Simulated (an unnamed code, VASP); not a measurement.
# AlAs (honeycomb AlAs monolayer): VASP beside the unnamed code, part 2 of 2

Wanted: the spread between two codes on one cell, functional and k mesh. Of the first pair: The structure shown is the start of the unnamed-code relaxation below; VASP solves that cell, so the two are compared at the walk's first step.

VASP 6.6.1 and the unnamed code.

So far: Set-up; the unnamed code: relaxation, PBE with D3(BJ); VASP: single point, PBE with D3(BJ), start cell, pair 1.

## 3. VASP: single point, PBE with D3(BJ), start cell, pair 1 (continued)

Level of this step: PBE with D3(BJ); plane waves and PAW (As, Al) (VASP).

Numbers of over 12 decimals in the logs are rounded to 6 here.

Parts of OUTCAR (step 3):

```text
ion  position               nearest neighbor table
   1  0.667  0.333  0.492-   2 2.40   2 2.40   2 2.40
   2  0.333  0.667  0.508-   1 2.40   1 2.40   1 2.40

  LATTYP: Found a hexagonal cell.
 ALAT       =     4.0700000000
 C/A-ratio  =     7.8624078624

 Subroutine GETGRP returns: Found  6 space group operations
 (whereof  6 operations were pure point group operations)

The static configuration has the point symmetry C_3v.

 Found     19 irreducible k-points:

   k-points           NKPTS =     19   k-points in BZ     NKDIM =     19   number of bands    NBANDS=     10

   dimension x,y,z NGX =    28 NGY =   28 NGZ =  210
   dimension x,y,z NGXF=    56 NGYF=   56 NGZF=  420

   ENCUT  =  400.0 eV  29.40 Ry    5.42 a.u.   6.64  6.64 52.18*2*pi/ulx,y,z

   NELECT =       8.0000    total number of electrons

 k-points in reciprocal lattice and weights: Automatic mesh
   0.00000000  0.00000000  0.00000000       0.007
   0.08333333 -0.00000000  0.00000000       0.042
   0.16666667  0.00000000  0.00000000       0.042
   0.25000000  0.00000000  0.00000000       0.042
   0.33333333 -0.00000000  0.00000000       0.042
   0.41666667  0.00000000  0.00000000       0.042
   0.50000000  0.00000000  0.00000000       0.021
   0.08333333  0.08333333  0.00000000       0.042
   0.16666667  0.08333333  0.00000000       0.083
[...]
0.33333333  0.25000000  0.00000000       0.083
   0.33333333  0.33333333  0.00000000       0.014

 dipolmoment           0.000000      0.000000     -0.069296 electrons x Angstroem

 average (electrostatic) potential at core
       1 -57.5944       2 -84.5417

 E-fermi :  -3.4133

 k-point     1 :       0.0000    0.0000    0.0000
  band No.  band energies     occupation
      1     -15.0552      2.00000
      2      -6.3499      2.00000
      3      -4.7814      2.00000
      4      -4.7814      2.00000
      5      -2.5947      0.00000
      6      -0.6789      0.00000
      7       0.4569      0.00000
      8       0.4569      0.00000
      9       0.5139      0.00000
    ...

 k-point     2 :       0.0833   -0.0000    0.0000
  band No.  band energies     occupation
      1     -15.0009      2.00000
      2      -6.3366      2.00000
      3      -5.3072      2.00000
      4      -4.8801      2.00000
      5      -2.1436      0.00000
      6      -0.5622      0.00000
      7       0.3577      0.00000
      8       0.5994      0.00000
      9       0.6963      0.00000
    ...

 k-point     3 :       0.1667    0.0000    0.0000
  band No.  band energies     occupation
      1     -14.8438      2.00000
      2      -6.6841      2.00000
      3      -5.8104      2.00000
      4      -5.1209      2.00000
      5      -1.6433      0.00000
      6      -0.5032      0.00000
      7       0.6046      0.00000
      8       0.8687      0.00000
      9       1.1497      0.00000
    ...

 Edisp (eV)   -0.25816

  Total      -0.63129    -0.63129    -0.05927     0.00000     0.00000     0.00000
  in kB      -2.20328    -2.20328    -0.20687     0.00000     0.00000     0.00000
  external pressure =       -1.54 kB  Pullay stress =        0.00 kB

  energy-cutoff  :      400.00
  volume of cell :      459.06
      direct lattice vectors                 reciprocal lattice vectors
     4.070000000  0.000000000  0.000000000     0.245700246  0.141855119  0.000000000
    -2.035000000  3.524723000  0.000000000     0.000000000  0.283710238  0.000000000
     0.000000000  0.000000000 32.000000000     0.000000000  0.000000000  0.031250000

 POSITION                                       TOTAL-FORCE (eV/Angst)
 -----------------------------------------------------------------------------------
      2.03500      1.17491     15.75000        -0.000000     -0.000000      0.108512
      0.00000      2.34982     16.25000         0.000000      0.000000     -0.108512
 -----------------------------------------------------------------------------------
    total drift:                                0.000000     -0.000041     -0.000187

  FREE ENERGIE OF THE ION-ELECTRON SYSTEM (eV)
  ---------------------------------------------------
  free  energy   TOTEN  =        -8.6342548316 eV

  energy  without entropy=       -8.6342548297  energy(sigma->0) =       -8.63425483

 vacuum level on the upper side and lower side of the slab         0.452         1.326

 total charge
# of ion       s       p       d       tot
------------------------------------------
    1        1.212   1.612   0.019   2.844
    2        0.431   0.337   0.000   0.769
--------------------------------------------------
tot          1.644   1.949   0.019   3.612

[... 3 further parts left out ...]
```

## 4. Differences

Known differences besides the potentials themselves: the unnamed code cuts the interaction across the vacuum, VASP repeats the sheet with a dipole correction (LDIPOL); the data sets hold 18 valence electrons in the unnamed code (on its PAW soft_1 files) and 8 in VASP; the cutoff is 420 eV in the unnamed code and 400 eV in VASP. Total energies have different zeros and are not compared.

Forces (eV/Å; atoms numbered as in POSCAR):

```
atom       unnamed x, y, z          VASP x, y, z
 As1   0.000, 0.000, 0.116   0.000, 0.000, 0.109
 Al2  0.000, 0.000, -0.116  0.000, 0.000, -0.109
```

The forces differ by 4.5 meV/Å r.m.s., which is 7.1 % of the r.m.s. force of 0.063 eV/Å (both taken over all components). Where the cell holds vacuum, a pressure given here is an average over it and none of the material.

## 5. The unnamed code: relaxation, PBE with D3(BJ)

This run makes the geometry at which the two programs are then compared.

The structure compared here is the end of the unnamed-code relaxation.

This is the run of step 2 again, met here at its other cell.

## 6. VASP: single point, PBE with D3(BJ), relaxed cell, pair 2

The same cell, functional, mesh and smearing now go to VASP, with its own data sets.

Input file INCAR:

```
SYSTEM = AlAs
PREC = Accurate
ENCUT = 400
EDIFF = 1E-06
NELM = 120
ISMEAR = -1
SIGMA = 0.05
LREAL = .FALSE.
ALGO = Normal
GGA = PE
IVDW = 12
NBANDS = 10
LORBIT = 11
LWAVE = .FALSE.
LCHARG = .FALSE.
ISIF = 2
LDIPOL = .TRUE.
IDIPOL = 3
DIPOL = 0.5 0.5 0.5
LVHAR = .TRUE.
LASPH = .TRUE.
GGA_COMPAT = .FALSE.
EFERMI = MIDGAP
NELMDL = -8
```

Input file POSCAR:

```
AlAs
1.0
    4.0392476786      0.0000000000      0.0000000000
   -2.0196238393      3.4980911018      0.0000000000
    0.0000000000      0.0000000000     31.9999999995
As Al
1 1
Direct
    0.6666666667      0.3333333333      0.4929026455
    0.3333333333      0.6666666667      0.5070973545
```

Input file KPOINTS:

```
Automatic mesh
0
Gamma
12 12 1
0 0 0
```

The projector-augmented-wave data sets are As and Al (PBE family, release 64).

Launch:

```sh
> mpirun -np 1 vasp_std
```

Log:

```text
[... set-up lines as in an earlier step ...]
 entering main loop
       N       E                     dE             d eps       ncg     rms          rms(c)
DAV:   1     0.416367461158E+02    0.41637E+02   -0.18361E+03   380   0.384E+02
DAV:   2    -0.418709426240E+01   -0.45824E+02   -0.40739E+02   566   0.682E+01
DAV:   3    -0.875445740839E+01   -0.45674E+01   -0.45623E+01   514   0.306E+01
DAV:   4    -0.886431077796E+01   -0.10985E+00   -0.10984E+00   644   0.573E+00
[...]
DAV:  23    -0.837779596177E+01   -0.22149E-05   -0.47703E-08   530   0.660E-04    0.139E-04
DAV:  24    -0.837779728117E+01   -0.13194E-05   -0.32361E-08   456   0.493E-04    0.121E-04
DAV:  25    -0.837779751001E+01   -0.22885E-06   -0.21977E-09   550   0.152E-04
   1 F= -.86408109E+01 E0= -.86408109E+01  d E =-.809253E-09
```

From OUTCAR (step 6):

```text
 Edisp (eV)   -0.26301

  Total       0.06497     0.06497    -0.00180    -0.00000     0.00000     0.00000
  in kB       0.23021     0.23021    -0.00639    -0.00000     0.00000     0.00000
  external pressure =        0.15 kB  Pullay stress =        0.00 kB

 POSITION                                       TOTAL-FORCE (eV/Angst)
 -----------------------------------------------------------------------------------
      2.01962      1.16603     15.77288        -0.000000     -0.000000     -0.007383
     -0.00000      2.33206     16.22712         0.000000      0.000000      0.007383
 -----------------------------------------------------------------------------------
    total drift:                               -0.000000     -0.000000     -0.000130

  FREE ENERGIE OF THE ION-ELECTRON SYSTEM (eV)
  ---------------------------------------------------
  free  energy   TOTEN  =        -8.6408108706 eV

  energy  without entropy=       -8.6408108697  energy(sigma->0) =       -8.64081087

[... 1 part as in an earlier step ...]

[... 2 further parts left out ...]
[key lines of the parts left out:]
E-fermi :  -3.3631
```

## 7. Differences

What differs besides the data sets and the points named for the pairs above, as far as they apply: the data sets hold 18 valence electrons in the unnamed code (on its PAW soft_1 files) and 8 in VASP. Total energies have different zeros and are not compared.

The two programs side by side:

```
              quantity  unnamed  VASP  difference
gap on the k mesh (eV)   1.799  1.795      +0.004
```

The largest component of a force difference here is 8 meV/Å. A gap on the mesh is an upper bound, since the band edges may lie between its points. Where the cell holds vacuum, a pressure given here is an average over it and none of the material.

## 8. Outcome

```yaml
r_m_s_force_difference_single_point_pbe_with_d3_bj_start_cell_pair_1: 4.5 meV/Å
difference_in_gap_on_the_k_mesh_single_point_pbe_with_d3_bj_relaxed_cell_pair_2: 0.0040 eV
```

What this shows: The r.m.s. force difference is 4.5 meV/Å (single point, PBE with D3(BJ), start cell, pair 1), within the 12 meV/Å picked in this series as the mark of a large difference. The data sets hold unlike numbers of valence electrons (18 in the unnamed code and 8 in VASP), so part of the differences may come from the potentials. Such differences can come from data sets, numerical settings and the points named under the comparisons, not from the functional's error against experiment.

[Lines on the potential files, build, host, timing and source positions are cut from VASP's logs without a mark.]

[Logs are printed without paths, hosts, clocks, repeated set-up lines and the standing remarks that a program may print on its own settings, such as how far it seeks lower states.]

[Hosts, paths, dates, database ids (printed as entryN), source tags and the programs' standing remarks are cut or masked in the printed files.]

[VASP runs that did not converge can be left out without a line of their own.]
